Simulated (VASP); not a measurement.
# A VASP study of GdPtN (r2SCAN + U): structure first, properties next, part 5 of 6

Aim: relax GdPtN, then compute properties on the relaxed cell. The cell is invented: it takes the structure of a Materials Project entry for GdPPt (space group 187 there), with some of its atoms replaced by other elements, volume scaled by an estimate. It may not be a known or stable phase.

VASP 6.6.1, plane waves and PAW; the level of theory is named at each step.

So far. Step 3 (Single point with fields (r2SCAN + U)): In this run the pressure is 0.20 GPa, small enough to go on. Step 4 (Band structure (r2SCAN + U)): There is no gap at this level. The relaxed cell has a = 3.876, c = 3.540 Å (conventional setting).

**5. Density of states (r2SCAN + U)**

Level of this step: r2SCAN, DFT+U (Gd f 4 eV, Pt d 5.3 eV), spin-polarised from a ferromagnetic start; plane waves and PAW (Pt, Gd, N); invented cell (VASP).

Here the states are counted by energy and projected on the atoms. The mesh is finer than in the run before.

File INCAR:

```
SYSTEM = GdPtN
PREC = Accurate
ENCUT = 520
EDIFF = 1E-06
NELM = 100
ISMEAR = -5
SIGMA = 0.05
LREAL = .FALSE.
ALGO = Normal
METAGGA = R2SCAN
LASPH = .TRUE.
NBANDS = 31
ISPIN = 2
MAGMOM = -0.04 6.858 -0.077
LDAU = .TRUE.
LDAUTYPE = 2
LDAUL = 2 3 -1
LDAUU = 5.3 4 0
LDAUJ = 0 0 0
LDAUPRINT = 1
LMAXMIX = 6
LORBIT = 11
LWAVE = .FALSE.
LCHARG = .FALSE.
NEDOS = 2001
```

File POSCAR:

```
GdPtN
1.0
    3.8758569733      0.0000000098      0.0000000000
   -1.9379279696      3.3565902311      0.0000000000
    0.0000000000      0.0000000000      3.5397518061
Pt Gd N
1 1 1
Direct
    0.3333333300      0.6666666700      0.5000000000
    0.0000000000      0.0000000000      0.0000000000
    0.6666666700      0.3333333300      0.5000000000
```

File KPOINTS:

```
Automatic mesh
0
Gamma
10 10 9
0 0 0
```

The projector-augmented-wave data sets are Pt, Gd and N (PBE family, release 64).

Command:

```
> mpirun -np 1 vasp_std
```

The log of the run:

```text
[... set-up lines as in an earlier step ...]
 entering main loop
       N       E                     dE             d eps       ncg     rms          rms(c)
DAV:   1     0.146462966337E+03    0.14646E+03   -0.12683E+04 13005   0.547E+03
DAV:   2    -0.797802957960E+02   -0.22624E+03   -0.19099E+03 13591   0.590E+02
DAV:   3    -0.103655489722E+03   -0.23875E+02   -0.23348E+02 13435   0.126E+02
DAV:   4    -0.106284116785E+03   -0.26286E+01   -0.26048E+01 16506   0.256E+01
DAV:   5    -0.106460746054E+03   -0.17663E+00   -0.17651E+00 14006   0.859E+00    0.747E+01
DAV:   6    -0.990447554859E+02    0.74160E+01   -0.35156E+01 11891   0.245E+02    0.102E+02
DAV:   7    -0.997530661427E+02   -0.70831E+00   -0.31114E+00 12442   0.131E+01    0.846E+01
DAV:   8    -0.995227067326E+02    0.23036E+00   -0.12570E+00 14463   0.228E+01    0.416E+01
DAV:   9    -0.997287270326E+02   -0.20602E+00   -0.89453E-01 14294   0.195E+01    0.141E+01
DAV:  10    -0.997471276137E+02   -0.18401E-01   -0.14160E-01 13297   0.293E+00    0.104E+01
DAV:  11    -0.997400254041E+02    0.71022E-02   -0.26030E-02 14179   0.139E+00    0.691E+00
DAV:  12    -0.997369518964E+02    0.30735E-02   -0.70188E-03 14079   0.924E-01    0.534E+00
DAV:  13    -0.997389868640E+02   -0.20350E-02   -0.28793E-03 16051   0.621E-01    0.226E+00
DAV:  14    -0.997385376588E+02    0.44921E-03   -0.81288E-04 14432   0.240E-01    0.140E+00
DAV:  15    -0.997380500265E+02    0.48763E-03   -0.12479E-03 14976   0.423E-01    0.369E-01
DAV:  16    -0.997380575840E+02   -0.75575E-05   -0.26538E-04 13925   0.179E-01    0.177E-01
DAV:  17    -0.997380357599E+02    0.21824E-04   -0.24086E-05 15162   0.427E-02    0.418E-02
DAV:  18    -0.997380286139E+02    0.71460E-05   -0.46320E-06 12641   0.202E-02    0.220E-02
DAV:  19    -0.997380223999E+02    0.62140E-05   -0.42058E-07  6537   0.153E-02    0.101E-02
DAV:  20    -0.997380202424E+02    0.21574E-05   -0.39028E-07  6200   0.977E-03    0.320E-03
DAV:  21    -0.997380209299E+02   -0.68748E-06   -0.24240E-07  5565   0.897E-03
   1 F= -.99738021E+02 E0= -.99738021E+02  d E =0.000000E+00  mag=     7.0670
 -----------------------------------------------------------------------------
|                                                                             |
|           W    W    AA    RRRRR   N    N  II  N    N   GGGG   !!!           |
|           W    W   A  A   R    R  NN   N  II  NN   N  G    G  !!!           |
|           W    W  A    A  R    R  N N  N  II  N N  N  G       !!!           |
|           W WW W  AAAAAA  RRRRR   N  N N  II  N  N N  G  GGG   !            |
|           WW  WW  A    A  R   R   N   NN  II  N   NN  G    G                |
|           W    W  A    A  R    R  N    N  II  N    N   GGGG   !!!           |
|                                                                             |
|     Tetrahedron method does not include variations of the Fermi             |
|     occupations, so forces and stress will be inaccurate. We suggest        |
|     using a different smearing scheme ISMEAR = 1 or 2 for metals in         |
|     relaxations.                                                            |
|                                                                             |
 -----------------------------------------------------------------------------
```

Elapsed: 8.7 min, on 1 MPI rank of Intel Xeon 6975P-C (Granite Rapids), shared host; peak memory 0.33 GiB.

From OUTCAR (step 5):

```text
   k-points           NKPTS =     70   k-points in BZ     NKDIM =     70   number of bands    NBANDS=     31

   NELECT =      33.0000    total number of electrons

atom =   1  type =  1  l = 2

 onsite density matrix

spin component  1

  0.8755 -0.0000 -0.0000 -0.0000  0.0000
 -0.0000  0.9147 -0.0000  0.0000 -0.0000
 -0.0000 -0.0000  0.8215  0.0000 -0.0000
 -0.0000  0.0000  0.0000  0.9147 -0.0000
  0.0000 -0.0000 -0.0000 -0.0000  0.8755

spin component  2

  0.8912 -0.0000 -0.0000 -0.0000  0.0000
 -0.0000  0.9256 -0.0000  0.0000 -0.0000
 -0.0000 -0.0000  0.8362  0.0000 -0.0000
 -0.0000  0.0000  0.0000  0.9256 -0.0000
  0.0000 -0.0000 -0.0000 -0.0000  0.8912

 occupancies and eigenvectors

  o =  0.8215  v = -0.0000 -0.0000 -1.0000  0.0000 -0.0000  0.0000  0.0000  0.0000  0.0000  0.0000      0.0000  0.0000  0.0000  0.0000  0.0000  0.0000  0.0000  0.0000  0.0000  0.0000
  o =  0.8362  v =  0.0000  0.0000  0.0000  0.0000  0.0000 -0.0000 -0.0000 -1.0000  0.0000 -0.0000      0.0000  0.0000  0.0000  0.0000  0.0000  0.0000  0.0000  0.0000  0.0000  0.0000
  o =  0.8755  v = -0.5698  0.0000  0.0000 -0.0000  0.8218  0.0000  0.0000  0.0000  0.0000  0.0000      0.0000  0.0000  0.0000  0.0000  0.0000  0.0000  0.0000  0.0000  0.0000  0.0000
  o =  0.8755  v =  0.8218  0.0000 -0.0000  0.0000  0.5698  0.0000  0.0000  0.0000  0.0000  0.0000      0.0000  0.0000  0.0000  0.0000  0.0000  0.0000  0.0000  0.0000  0.0000  0.0000
  o =  0.8912  v =  0.0000  0.0000  0.0000  0.0000  0.0000 -0.5697 -0.0000  0.0000 -0.0000  0.8218      0.0000  0.0000  0.0000  0.0000  0.0000  0.0000  0.0000  0.0000  0.0000  0.0000
  o =  0.8912  v =  0.0000  0.0000  0.0000  0.0000  0.0000  0.8218 -0.0000 -0.0000  0.0000  0.5697      0.0000  0.0000  0.0000  0.0000  0.0000  0.0000  0.0000  0.0000  0.0000  0.0000
  o =  0.9147  v = -0.0000 -0.8859  0.0000  0.4638  0.0000  0.0000  0.0000  0.0000  0.0000  0.0000      0.0000  0.0000  0.0000  0.0000  0.0000  0.0000  0.0000  0.0000  0.0000  0.0000
  o =  0.9147  v = -0.0000  0.4638 -0.0000  0.8859 -0.0000  0.0000  0.0000  0.0000  0.0000  0.0000      0.0000  0.0000  0.0000  0.0000  0.0000  0.0000  0.0000  0.0000  0.0000  0.0000
  o =  0.9256  v =  0.0000  0.0000  0.0000  0.0000  0.0000 -0.0000 -0.8859  0.0000  0.4638 -0.0000      0.0000  0.0000  0.0000  0.0000  0.0000  0.0000  0.0000  0.0000  0.0000  0.0000
  o =  0.9256  v =  0.0000  0.0000  0.0000  0.0000  0.0000 -0.0000  0.4638 -0.0000  0.8859  0.0000      0.0000  0.0000  0.0000  0.0000  0.0000  0.0000  0.0000  0.0000  0.0000  0.0000

atom =   2  type =  2  l = 3

 onsite density matrix

spin component  1

  0.9916 -0.0000 -0.0000  0.0000 -0.0000 -0.0000  0.0000
 -0.0000  0.9933  0.0000 -0.0000 -0.0000  0.0000  0.0000
 -0.0000  0.0000  0.9923  0.0000  0.0000  0.0000  0.0000
  0.0000 -0.0000  0.0000  0.9915 -0.0000 -0.0000  0.0000
 -0.0000 -0.0000  0.0000 -0.0000  0.9923  0.0000 -0.0000
 -0.0000  0.0000  0.0000 -0.0000  0.0000  0.9933  0.0000
  0.0000  0.0000  0.0000  0.0000 -0.0000  0.0000  0.9914

spin component  2

  0.0053 -0.0000 -0.0000 -0.0000 -0.0000 -0.0000  0.0000
 -0.0000  0.0105  0.0000 -0.0000 -0.0000  0.0000  0.0000
 -0.0000  0.0000  0.0067  0.0000  0.0000 -0.0000  0.0000
 -0.0000 -0.0000  0.0000  0.0046 -0.0000 -0.0000 -0.0000
 -0.0000 -0.0000  0.0000 -0.0000  0.0067 -0.0000 -0.0000
 -0.0000  0.0000 -0.0000 -0.0000 -0.0000  0.0105  0.0000
  0.0000  0.0000  0.0000 -0.0000 -0.0000  0.0000  0.0025

 occupancies and eigenvectors

  o =  0.0025  v =  0.0000  0.0000  0.0000  0.0000  0.0000  0.0000  0.0000 -0.0000 -0.0000 -0.0000  0.0000  0.0000 -0.0000  1.0000      0.0000  0.0000  0.0000  0.0000  0.0000  0.0000  0.0000  0.0000  0.0000  0.0000  0.0000  0.0000  0.0000  0.0000
  o =  0.0046  v =  0.0000  0.0000  0.0000  0.0000  0.0000  0.0000  0.0000  0.0000  0.0000  0.0000  1.0000 -0.0000  0.0000  0.0000      0.0000  0.0000  0.0000  0.0000  0.0000  0.0000  0.0000  0.0000  0.0000  0.0000  0.0000  0.0000  0.0000  0.0000
[...]
o =  0.0105  v =  0.0000  0.0000  0.0000  0.0000  0.0000  0.0000  0.0000 -0.0000 -0.3998 -0.0000 -0.0000 -0.0000  0.9166 -0.0000      0.0000  0.0000  0.0000  0.0000  0.0000  0.0000  0.0000  0.0000  0.0000  0.0000  0.0000  0.0000  0.0000  0.0000
  o =  0.0105  v =  0.0000  0.0000  0.0000  0.0000  0.0000  0.0000  0.0000  0.0000 -0.9166  0.0000  0.0000 -0.0000 -0.3998 -0.0000      0.0000  0.0000  0.0000  0.0000  0.0000  0.0000  0.0000  0.0000  0.0000  0.0000  0.0000  0.0000  0.0000  0.0000
  o =  0.9914  v =  0.0000  0.0000  0.0001  0.0000 -0.0001  0.0000 -1.0000  0.0000  0.0000  0.0000  0.0000  0.0000  0.0000  0.0000      0.0000  0.0000  0.0000  0.0000  0.0000  0.0000  0.0000  0.0000  0.0000  0.0000  0.0000  0.0000  0.0000  0.0000
  o =  0.9915  v = -0.0000  0.0001 -0.0000  1.0000  0.0000  0.0001  0.0000  0.0000  0.0000  0.0000  0.0000  0.0000  0.0000  0.0000      0.0000  0.0000  0.0000  0.0000  0.0000  0.0000  0.0000  0.0000  0.0000  0.0000  0.0000  0.0000  0.0000  0.0000
  o =  0.9916  v =  1.0000  0.0000  0.0001 -0.0000  0.0002  0.0000  0.0000  0.0000  0.0000  0.0000  0.0000  0.0000  0.0000  0.0000      0.0000  0.0000  0.0000  0.0000  0.0000  0.0000  0.0000  0.0000  0.0000  0.0000  0.0000  0.0000  0.0000  0.0000
  o =  0.9923  v =  0.0000 -0.0000 -0.8859 -0.0000  0.4638  0.0000 -0.0002  0.0000  0.0000  0.0000  0.0000  0.0000  0.0000  0.0000      0.0000  0.0000  0.0000  0.0000  0.0000  0.0000  0.0000  0.0000  0.0000  0.0000  0.0000  0.0000  0.0000  0.0000
  o =  0.9923  v =  0.0002  0.0000 -0.4638  0.0000 -0.8859  0.0000  0.0000  0.0000  0.0000  0.0000  0.0000  0.0000  0.0000  0.0000      0.0000  0.0000  0.0000  0.0000  0.0000  0.0000  0.0000  0.0000  0.0000  0.0000  0.0000  0.0000  0.0000  0.0000
  o =  0.9933  v =  0.0000  0.5697 -0.0000  0.0000  0.0000 -0.8218  0.0000  0.0000  0.0000  0.0000  0.0000  0.0000  0.0000  0.0000      0.0000  0.0000  0.0000  0.0000  0.0000  0.0000  0.0000  0.0000  0.0000  0.0000  0.0000  0.0000  0.0000  0.0000
  o =  0.9933  v =  0.0000 -0.8218  0.0000  0.0002 -0.0000 -0.5697 -0.0000  0.0000  0.0000  0.0000  0.0000  0.0000  0.0000  0.0000      0.0000  0.0000  0.0000  0.0000  0.0000  0.0000  0.0000  0.0000  0.0000  0.0000  0.0000  0.0000  0.0000  0.0000

 E-fermi :   7.0201

 spin component 1
 k-point     1 :       0.0000    0.0000    0.0000
  band No.  band energies     occupation
    ...
     17       2.3350      1.00000
     18       5.0576      1.00000
     19       5.1282      1.00000
     20       6.7628      1.00000
     21       6.7628      1.00000
     22       9.1085      0.00000
     23      10.6674      0.00000
     24      10.6674      0.00000
     25      11.4547      0.00000
     26      11.4547      0.00000
    ...

 k-point     2 :       0.1000    0.0000    0.0000
  band No.  band energies     occupation
    ...
     17       2.2971      1.00000
     18       5.1003      1.00000
     19       5.2766      1.00000
     20       6.7251      1.00000
     21       6.7306      1.06831
     22       8.9615      0.00000
     23      10.6093      0.00000
     24      10.6172      0.00000
     25      11.5308      0.00000
     26      11.5974      0.00000
    ...

  Total        0.2317377      0.2317376     -0.2516629      0.0000000     -0.0000000      0.0000000
  in kB        8.0624746      8.0624729     -8.7557016      0.0000013     -0.0000000      0.0000000
  external PRESSURE =       2.4564153 kB  Pullay stress =       0.0000000 kB

 POSITION                                       TOTAL-FORCE (eV/Angst)
 -----------------------------------------------------------------------------------
      0.00000      2.23773      1.76988        -0.000000     -0.000000      0.000000
      0.00000      0.00000      0.00000         0.000000     -0.000000      0.000000
      1.93793      1.11886      1.76988        -0.000000      0.000000      0.000000
 -----------------------------------------------------------------------------------
    total drift:                               -0.000008      0.000004      0.000000

  FREE ENERGIE OF THE ION-ELECTRON SYSTEM (eV)
  ---------------------------------------------------
  free  energy   TOTEN  =       -99.7380209299 eV

  energy  without entropy=      -99.7380209299  energy(sigma->0) =      -99.73802093

 magnetization (x)
# of ion       s       p       d       f       tot
--------------------------------------------------
    1        0.002   0.026  -0.068   0.000  -0.040
    2       -0.008  -0.130   0.090   6.894   6.846
    3       -0.004  -0.069   0.000   0.000  -0.074
--------------------------------------------------
tot         -0.010  -0.173   0.022   6.894   6.733

[... 6 parts as in an earlier step ...]

[... 15 further parts left out ...]
```

Flat bands give spikes narrower than the energy grid here, so the curve is not tabled. With tetrahedra the forces and stress of a metal are not exact derivatives of the energy.

This step gave:

- SCF cycles: 21
- irreducible k-points: 70
- free energy (TOTEN): -99.7380 eV
- Fermi energy: 7.020 eV
- pressure: 0.2456 GPa
- moment of the cell, from the last line of the log: 7.067 μB
- DOS at the Fermi level: 0.7548 states/eV/cell

The finer mesh and the other smearing move the Fermi level by +0.10 eV from the 7×7×6 run, one measure of the sampling error in the zero of the bands above.

**6. Bands along the symmetry lines (r2SCAN + U + SOC)**

This step: r2SCAN, DFT+U (Gd f 4 eV, Pt d 5.3 eV), spin-orbit coupling, spin-polarised from a ferromagnetic start; plane waves and PAW (Pt, Gd, N); invented cell (VASP 6.6.1).

Levels along the symmetry lines show where the bands peak and cross; KPOINTS_OPT computes them in the converged potential. Spin-orbit coupling needs spinors and the noncollinear program, where each band holds one electron.

File INCAR:

```
SYSTEM = GdPtN
PREC = Accurate
ENCUT = 520
EDIFF = 1E-06
NELM = 100
ISMEAR = 0
SIGMA = 0.05
LREAL = .FALSE.
ALGO = Normal
METAGGA = R2SCAN
LASPH = .TRUE.
LNONCOLLINEAR = .TRUE.
MAGMOM = 0 0 -0.04 0 0 6.858 0 0 -0.077
NBANDS = 44
GGA_COMPAT = .FALSE.
LSORBIT = .TRUE.
LORBMOM = .TRUE.
ISYM = -1
LDAU = .TRUE.
LDAUTYPE = 2
LDAUL = 2 3 -1
LDAUU = 5.3 4 0
LDAUJ = 0 0 0
LDAUPRINT = 1
LMAXMIX = 6
LORBIT = 11
LWAVE = .FALSE.
LCHARG = .FALSE.
```

POSCAR is that of step 5.

File KPOINTS:

```
Automatic mesh
0
Gamma
5 5 5
0 0 0
```

File KPOINTS_OPT:

```
Line mode
16
Line-mode
Reciprocal
  0.00000000   0.00000000   0.00000000 GAMMA
  0.50000000   0.00000000   0.00000000 M

  0.50000000   0.00000000   0.00000000 M
  0.33333333   0.33333333   0.00000000 K

  0.33333333   0.33333333   0.00000000 K
  0.00000000   0.00000000   0.00000000 GAMMA

  0.00000000   0.00000000   0.00000000 GAMMA
  0.00000000   0.00000000   0.50000000 A

  0.00000000   0.00000000   0.50000000 A
  0.50000000   0.00000000   0.50000000 L

  0.50000000   0.00000000   0.50000000 L
  0.33333333   0.33333333   0.50000000 H

  0.33333333   0.33333333   0.50000000 H
  0.00000000   0.00000000   0.50000000 A

  0.50000000   0.00000000   0.50000000 L
  0.50000000   0.00000000   0.00000000 M

  0.33333333   0.33333333   0.00000000 K
  0.33333333   0.33333333   0.50000000 H
```

Command:

```
> mpirun -np 1 vasp_ncl
```

The log of the run:

```text
[... set-up lines as in an earlier step ...]
 entering main loop
       N       E                     dE             d eps       ncg     rms          rms(c)
DAV:   1     0.215005507136E+03    0.21501E+03   -0.12603E+04 16824   0.775E+03
DAV:   2    -0.291357017624E+02   -0.24414E+03   -0.21867E+03 17148   0.776E+02
DAV:   3    -0.967081996429E+02   -0.67572E+02   -0.63544E+02 18104   0.308E+02
DAV:   4    -0.105520168142E+03   -0.88120E+01   -0.85692E+01 21416   0.122E+02
[...]
DAV:  10    -0.100350176248E+03    0.16683E+00   -0.20371E+00 20664   0.402E+01    0.566E+01
DAV:  11    -0.100553032996E+03   -0.20286E+00   -0.62532E-01 21040   0.280E+01    0.183E+01
DAV:  12    -0.100596644324E+03   -0.43611E-01   -0.45184E-01 21128   0.477E+00    0.248E+01
 hard stop encountered!  aborting job ...
 -----------------------------------------------------------------------------
|                                                                             |
|           W    W    AA    RRRRR   N    N  II  N    N   GGGG   !!!           |
|           W    W   A  A   R    R  NN   N  II  NN   N  G    G  !!!           |
|           W    W  A    A  R    R  N N  N  II  N N  N  G       !!!           |
|           W WW W  AAAAAA  RRRRR   N  N N  II  N  N N  G  GGG   !            |
|           WW  WW  A    A  R   R   N   NN  II  N   NN  G    G                |
|           W    W  A    A  R    R  N    N  II  N    N   GGGG   !!!           |
|                                                                             |
|     The electronic self-consistency was not achieved in the given           |
|     number of steps (NELM). The forces and other quantities evaluated       |
|     might not be reliable so examine the results carefully. If you find     |
|     spurious results, we suggest increasing NELM, if you were close to      |
|     convergence or switching to a different ALGO or adjusting the           |
|     density mixing parameters otherwise.                                    |
|                                                                             |
 -----------------------------------------------------------------------------

 soft stop encountered!  aborting job ...
```

Wall time 21 min (1 MPI rank).

The run was stopped at its time limit, by a STOPCAR file.

More ranks or a longer limit would be the way on.

(Continued in part 6 of 6.)

[Lines on the potential files, build, host, timing and source positions are cut from VASP's logs without a mark.]

[Logs are printed without paths, hosts, clocks, repeated set-up lines and the standing remarks that a program may print on its own settings, such as how far it seeks lower states.]

[Hosts, paths, dates, database ids (printed as entryN), source tags and the programs' standing remarks are cut or masked in the printed files.]

[A measured line is paired with the nearest computed mode of its activity, which favours agreement.]

[In band tables of VASP the shares of atoms and orbitals are scaled to a sum of 1 inside the atoms' spheres.]
